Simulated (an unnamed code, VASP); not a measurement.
# ZnAg (Ag-Zn stack, (100) layers): VASP beside the unnamed code, part 2 of 2

Aim: how closely do two programs agree when they are given the same cell, functional and k mesh? The cell is taken from a series of runs on this material, whose earlier steps may have relaxed, scaled, displaced or heated it; both programs get it as it stands.

VASP 6.6.1 and the unnamed code.

So far: Set-up; VASP: zone-centre phonons, PBEsol.

### 3. The unnamed code: zone-centre phonons, PBEsol

Level of this step: the unnamed code beside VASP: Kohn-Sham DFT, plane waves, PBEsol (unnamed code).

The unnamed code runs on its default PAW (the set named soft_2) files.

The same cell, functional, mesh and smearing now go to the unnamed code, which takes its cutoff from its data sets.

input.yaml

```yaml
crystal:
  lattice:
    - [2.6712684085, 0.0, 0.0]
    - [0.0, 2.6712684085, 0.0]
    - [0.0, 0.0, 27.7257976725]
  atoms:
    - { symbol: Ag, position: [0.0, 0.0, 0.1968120886] }
    - { symbol: Zn, position: [0.5, 0.5, 0.2707272101] }
  periodic: [true, true, false]
kpoints:
  mp_grid: { grid: [20, 20, 1] }
hamiltonian:
  xc: pbesol
scf:
  occupations: { method: fermi_dirac, width: 0.1 }
output:
  eigenvalues: true
phonons:
  method: dfpt
  qpoints: [[0, 0, 0], [0.0, 0.25, 0.0], [0.0, 0.5, 0.0]]
```

Launch:

```bash
$ dft run input.yaml --threads 4 --pin off --max-ram 8192MiB --backend cpu --events-out ev --progress --plain --runs-dir out
```

Numbers of over 12 decimals in the logs are rounded to 6 here.

Log:

```text
Engine: dft, aarch64-unknown-linux-gnu
Pseudopotentials: kind: paw
Pseudopotential: Ag, paw, valence charge 19, recommended cutoff 420 eV (normal), Ag.paw
Pseudopotential: Zn, paw, valence charge 12, recommended cutoff 420 eV (normal), Zn.paw
Functional definition: PBEsol
  exchange = pbesol_x
  correlation = pbesol_c
Crystal: 2 atoms, lattice volume = 197.842 Å³
Basis set: ecut = 420 eV, 3865 PW (Γ), exchange–correlation on 36×36×384 points (8 copies of the dense FFT grid, shifted against one another)
Bands: 20, of which v1, the nominal top of the filled ones, is band 16 counted from 1 (15 counted from 0)
Symmetry: 8 space group operations
k-points: 66 of 400
Non-local potential: Ag, projectors of the file, l = 0: 3, l = 1: 2, l = 2: 2, l = 3: 1
Non-local potential: Zn, projectors of the file, l = 0: 2, l = 1: 2, l = 2: 3, l = 3: 1
PAW form: soft (Blöchl's): semilocal exchange-correlation on the pseudo side does not see the compensation charge
PAW frozen core: Ag, regenerated for the run's functional, and the local potential with it (the file was generated under x = pbe(κ = 0.804, μ = 0.219515), c = pbe(β = 0.066725))
PAW frozen core: Zn, regenerated for the run's functional, and the local potential with it (the file was generated under x = pbe(κ = 0.804, μ = 0.219515), c = pbe(β = 0.066725))
PAW one-centre angular grid: Ag, 590 points (default); XC on 64 Gauss nodes
PAW one-centre angular grid: Zn, 590 points (default); XC on 64 Gauss nodes
Initial density: superposition of atomic densities (neutral atoms: chi_scale 0, normalization atom), corrected by the library's trained network
Initial wavefunctions: pseudopotential atomic-orbital guess
Functional: x = pbesol(κ = 0.804, μ = 0.123457), c = pbesol(β = 0.046)
SCF iter   1: F=—  HF=-10802.187344 eV  |F-HF|=—  |Δ(HF+E_count)|=         —  Δρ=2.80e-3  dr2=1.79e-2  ethr=1.77e-3  ⟨swp⟩=13.8  Hψ=11343  notcnv=0
preconditioner: auto → LDOS  [metal: Δε(μ)=0.087 eV  Ē_g=10.209 eV  σ=0.100 eV  W_gap=0.21  n_scr=16 (ndim 8)  ℏωp=12.7 eV  f_vac=0.777  D(μ)=0.75/eV (n_scr^D=6)  β→1.0]
SCF iter   2: F=—  HF=-10802.194424 eV  |F-HF|=—  |Δ(HF+E_count)|=   7.08e-3  Δρ=4.30e-3  dr2=3.35e-2  ethr=5.77e-5  ⟨swp⟩=3.0  Hψ=4050  notcnv=0  defer=2
SCF iter   3: F=—  HF=-10802.185221 eV  |F-HF|=—  |Δ(HF+E_count)|=   9.20e-3  Δρ=5.95e-4  dr2=4.68e-4  ethr=5.77e-5  ⟨swp⟩=2.3  Hψ=2710  notcnv=0  defer=2
SCF iter   4: F=—  HF=-10802.185040 eV  |F-HF|=—  |Δ(HF+E_count)|=   1.81e-4  Δρ=3.41e-4  dr2=1.52e-4  ethr=1.51e-6  ⟨swp⟩=4.0  Hψ=3454  notcnv=0  defer=2
SCF iter   5: F=—  HF=-10802.184980 eV  |F-HF|=—  |Δ(HF+E_count)|=   5.99e-5  Δρ=5.50e-5  dr2=5.66e-6  ethr=4.91e-7  ⟨swp⟩=2.9  Hψ=2516  notcnv=0  defer=2
SCF iter   6: F=—  HF=-10802.184975 eV  |F-HF|=—  |Δ(HF+E_count)|=   5.43e-6  Δρ=1.76e-5  dr2=1.65e-6  ethr=1.83e-8  ⟨swp⟩=3.2  Hψ=2997  notcnv=0  defer=2
SCF iter   7: F=—  HF=-10802.184980 eV  |F-HF|=—  |Δ(HF+E_count)|=   4.74e-6  Δρ=4.33e-6  dr2=4.48e-8  ethr=5.33e-9  ⟨swp⟩=3.1  Hψ=2471  notcnv=0  defer=1
SCF iter   8: F=—  HF=-10802.184980 eV  |F-HF|=—  |Δ(HF+E_count)|=   1.11e-7  Δρ=9.08e-7  dr2=4.57e-9  ethr=1.44e-10  ⟨swp⟩=3.6  Hψ=3125  notcnv=0  defer=1
SCF iter   9: F=—  HF=-10802.184980 eV  |F-HF|=—  |Δ(HF+E_count)|=   1.85e-8  Δρ=3.34e-7  dr2=2.33e-10  ethr=1.47e-11  ⟨swp⟩=3.1  Hψ=2676  notcnv=0  defer=1
SCF iter  10: F=—  HF=-10802.184980 eV  |F-HF|=—  |Δ(HF+E_count)|=   3.12e-9  Δρ=6.05e-8  dr2=2.06e-11  ethr=1.00e-12  ⟨swp⟩=3.4  Hψ=2880  notcnv=0  defer=1
SCF iter  11: F=-10802.184980 eV  HF=-10802.184980 eV  |F-HF|=1.46e-11  |Δ(HF+E_count)|=  3.40e-10  Δρ=1.40e-8  dr2=6.00e-13  ethr=1.00e-12  ⟨swp⟩=12.9  Hψ=10198  notcnv=0
SCF 1 converged in 11 iterations: F = -10802.184980 eV  dr2 = 6.00e-13
  greatest PAW one-centre occupation: 1.001 electrons in one spin orbital (limit 2), on the Ag atom at site 0 (counted from 0), in its partial waves of l = 0
NSCF: frozen V_eff on 66 k-points
NSCF: frozen V_eff on 121 k-points
DFPT response loops at q = (0, 0, 0) (fractional): preconditioner auto → none (partly filled bands, converged f_vac=0.778); β = 0.50; Broyden in place of MSR1
NSCF: frozen V_eff on 440 k-points
DFPT response loops at q = (0, 0.25, 0) (fractional): mixed as the last ones told, above
NSCF: frozen V_eff on 242 k-points
DFPT response loops at q = (0, 0.5, 0) (fractional): mixed as the last ones told, above
SCF converged after 11 iterations
Free energy (F): -10802.184980 eV
Harris-Foulkes:  -10802.184980 eV  (|F-HF|=1.46e-11)
Internal energy: -10802.160760 eV  (E = F + TS)
E sigma→0 (E₀):  -10802.172870 eV
Entropy (-TS):   -0.024220 eV (-12.110 meV/atom)
Fermi energy:    -4.400403 eV
--- Per-component energies (eV) ---
  E_band       = -781.903238
  E_kinetic    = 658.602038
  E_local      = -73305.017538  (includes V_loc(G=0)·N_el)
  E_nonlocal   = 695.317647
  E_hartree    = 36129.689537
  E_xc         = -318.757205
  E_vxc        = -285.944252  (∫ρ·V_xc dr)
  E_paw        = -5623.486053  (= ΣΔE_a)
  E_vpaw       = -804.240035  (= ΣTr[D̂ρ^β])
  E_aug_tail   = -0.000061  (compensation charges beyond the density's cutoff)
  E_ewald      = 30960.370781
  E_core_change = 1.120094  (= ΣΔE_core)
  E_smearing   = -0.024220  (= −TS)
  E_closure    = -0.000000  (closes the sum)
  Σ components = -10802.184980   (vs F -10802.184980, Δ=0.00e0)
--- Band table (eV; the first three rows and the last of 66) ---
  k-point 0: bands = [... 12 lower, -8.0715, -8.0715, -7.4665, -7.3791, -4.3415, -0.4625 (-0.4698°), 0.0382, 0.6764]
  k-point 1: bands = [... 12 lower, -8.1324, -8.0675, -7.4959, -7.3321, -4.2475, -0.4119 (-0.4191°), 0.0917, 0.7282]
  k-point 2: bands = [... 12 lower, -8.2904, -8.0560, -7.5799, -7.1976, -3.9811, -0.2599 (-0.2669°), 0.2521, 0.8836]
  k-point 65: bands = [... 12 lower, -8.1024, -6.5971, -2.0687, -2.0687, -0.0177, 2.2805, 2.3418, 2.3418]
  ° read free of the cell's end (the report's vacuum.weakly_bound_levels)
--- Phonons (Γ-DFPT): 4 representative perturbations + reference (Σ response iterations 16) ---
  ASR residual: 6.908e-5 → 0.000e0 eV/Å²; symmetrization residual: 3.387e-5 eV/Å²
  ASR residual per site (eV/Å²): 6.91e-5 2.29e-5
  Γ frequencies (cm⁻¹): 0.00 0.00 0.00 75.00 75.00 121.50
  non-analytic LO–TO correction: not included (Born effective charges unavailable; polar crystals: no LO–TO splitting at Γ)
--- Phonons (arbitrary-q DFPT): 3 explicit q-points ---
  q = [0, 0, 0] (of the zone-centre solve; hermiticity 3.07e-5, symmetrization 1.18e-11): -0.00 -0.00 0.00 75.00 75.00 121.50
  q = [0, 0.25, 0] (6 solved perturbations on 220 of 400 k-point pairs; hermiticity 8.72e-6, symmetrization 5.29e-10): -23.17 30.18 62.29 83.83 128.56 154.03
  q = [0, 0.5, 0] (6 solved perturbations on 121 of 400 k-point pairs; hermiticity 9.31e-7, symmetrization 3.73e-10): -27.26 28.34 36.82 85.50 169.18 205.93
  sum rule: each row above includes the acoustic sum rule's correction from the zone centre's row sums; it moved no ω² by more than (0.42 cm⁻¹)²
```

Wall time 3.5 min (4 threads of Arm Neoverse V2, shared host); peak memory 2 GiB.

The column dr2 measures how far the density is from self-consistency, as an energy; F and HF (Harris–Foulkes) agree once it is small.

### 4. Differences

Known differences besides the potentials themselves: the unnamed code cuts the interaction across the vacuum, VASP repeats the sheet without a dipole correction; the data sets hold 31 valence electrons in the unnamed code (on its default PAW (the set named soft_2) files) and 23 in VASP; the cutoff is 420 eV in the unnamed code and 500 eV in VASP; the unnamed code makes its cores anew for this functional, VASP keeps those of its PBE data sets. Total energies have different zeros and are not compared.

The two programs side by side:

| quantity | unnamed code | VASP | difference |
| --- | --- | --- | --- |
| optical mode 1 to 2 (cm⁻¹) | 75.0 | 78.2 | -4.12 % |
| optical mode 3 (cm⁻¹) | 121.5 | 121.4 | +0.08 % |

Modes are paired by rising frequency, not by their patterns, so a pair may set unlike modes beside each other; they are those without the splitting of longitudinal modes. Where the cell holds vacuum, a pressure given here is an average over it and none of the material.

### 5. What came out

```
r.m.s. difference of the optical zone-centre modes, each program's sorted by frequency (zone-centre phonons, PBEsol) : 2.6 cm⁻¹
difference in optical mode 1 to 2 (zone-centre phonons, PBEsol)                                                      : -4.1 %
```

**Reading.** The r.m.s. difference of the optical zone-centre modes, each program's sorted by frequency is 2.6 cm⁻¹ (zone-centre phonons, PBEsol). The data sets hold unlike numbers of valence electrons (31 in the unnamed code and 23 in VASP), so part of the differences may come from the potentials. Among the rows given in per cent, the largest difference of the zone-centre phonons, PBEsol pair is in optical mode 1 to 2, -4.1 %. How closely two codes agree says nothing of how well the functional describes the real material.

[Lines on the potential files, build, host, timing and source positions are cut from VASP's logs without a mark.]

[Logs are printed without paths, hosts, clocks, repeated set-up lines and the standing remarks that a program may print on its own settings, such as how far it seeks lower states.]

[Hosts, paths, dates, database ids (printed as entryN), source tags and the programs' standing remarks are cut or masked in the printed files.]

[VASP runs that did not converge can be left out without a line of their own.]
